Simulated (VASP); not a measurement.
Here is the system:

```cif
data_C4Nb4
_chemical_formula_sum 'Nb4 C4'
_space_group_name_H-M_alt 'Fm-3m'
_space_group_IT_number 225
_space_group_name_Hall '-F 4 2 3'
_cell_length_a 4.48261
_cell_length_b 4.48261
_cell_length_c 4.48261
_cell_angle_alpha 90.000
_cell_angle_beta 90.000
_cell_angle_gamma 90.000
loop_
_atom_site_label
_atom_site_type_symbol
_atom_site_symmetry_multiplicity
_atom_site_Wyckoff_symbol
_atom_site_fract_x
_atom_site_fract_y
_atom_site_fract_z
_atom_site_occupancy
Nb1 Nb 4 a 0.00000 0.00000 0.00000 1
C1 C 4 b 0.50000 0.50000 0.50000 1
```
(The calculation used a cell of 2 atoms; values per cell refer to that cell.)

Method: PBE GGA, VASP's PBE PAW potentials (set 64) (plane waves; VASP 6.6.1). Numerical set-up: 600 eV cut-off, 14×14×14 Γ-centred mesh, first-order Methfessel-Paxton smearing of 0.10 eV, potentials Nb_sv C.

Each relaxation starts from this cell; other phases were not tried.

**Question.** The cell is relaxed at 5 GPa. What happens?

**Answer.** The volume per atom goes from 11.26 to 11.08 Å³ (-1.6 %), and the cell becomes a = b = c = 4.4585 Å, α = β = γ = 90.00°, space group Fm-3m.

**Question.** The cell is relaxed at 10 GPa. What happens?

**Answer.** The volume per atom goes from 11.26 to 10.91 Å³ (-3.1 %), and the cell becomes a = b = c = 4.4359 Å, α = β = γ = 90.00°, space group Fm-3m.

Failed runs are left out, and for metals the shear rows, which the mesh's noise covers.

The compound is NbC in the rock salt structure. The electron count is odd and the run is not spin-polarised, which forces a metal.
